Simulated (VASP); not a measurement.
VASP runs on La2O3 (atoms displaced from the space group 164 structure) share one base input (PBE GGA, plane waves, VASP's PBE PAW potentials (set 64)) and change the settings named in each case.

KPOINTS:
```
Automatic mesh
0
Gamma
6 6 4
0 0 0
```

INCAR:
```
# general
SYSTEM   =  La2O3
PREC     =  Accurate
ENCUT    =  400
LREAL    =  .FALSE.
LASPH    =  .TRUE.

# electronic loop
EDIFF    =  1E-6
NELM     =  100
ALGO     =  Normal
LMAXMIX  =  6

# smearing
ISMEAR   =  -1
SIGMA    =  0.02

# functional
GGA      =  PE

# ions
ISIF     =  2

# output
LWAVE    =  .FALSE.
LCHARG   =  .FALSE.
```

### POSCAR
```
La2O3
1
    3.9307800000     0.0000000000     0.0000000000
   -1.9653900000     3.4041550000     0.0000000000
    0.0000000000     0.0000000000     6.1119500000
La O
2 3
Direct
  0.6659100000   0.3355480000   0.7571280000
  0.3244120000   0.6562180000   0.2464500000
  0.6729510000   0.3360020000   0.3514510000
  0.3363420000   0.6731520000   0.6466030000
  0.0003850000  -0.0009200000  -0.0016320000
```

POTCAR, in this order: La O (PBE.64 set). Program: vasp_std.

```json
[
 {"change": "base run", "E (eV/atom)": "-8.3715", "P (GPa)": "-2.14", "largest force (eV/Å)": "0.336", "gap on the mesh (eV)": "3.84"},
 {"change": "GGA removed, POTCAR La O (LDA.64 set)", "E (eV/atom)": "-9.1720", "P (GPa)": "-10.02", "largest force (eV/Å)": "0.391", "gap on the mesh (eV)": "3.72"},
 {"change": "GGA_COMPAT = .FALSE., LNONCOLLINEAR = .TRUE., LSORBIT = .TRUE., MAGMOM = 0.0 0.0 0.0 0.0 0.0 0.0 0.0 0.0 0.0 0.0 0.0 0.0 0.0 0.0 0.0, program vasp_ncl", "E (eV/atom)": "-8.4863", "P (GPa)": "-2.17", "largest force (eV/Å)": "0.335", "gap on the mesh (eV)": "3.82"},
 {"change": "KPOINTS 3×3×2 Γ-centred mesh", "E (eV/atom)": "-8.3719", "P (GPa)": "-2.17", "largest force (eV/Å)": "0.340", "gap on the mesh (eV)": "3.97"}
]
```
 Energies of different potentials or functionals have different zeros.

The structure comes from a computed database's La2O3 entry; how it stands against other phases isn't given here. The cell was not relaxed at this level, atoms are displaced from their ideal sites.
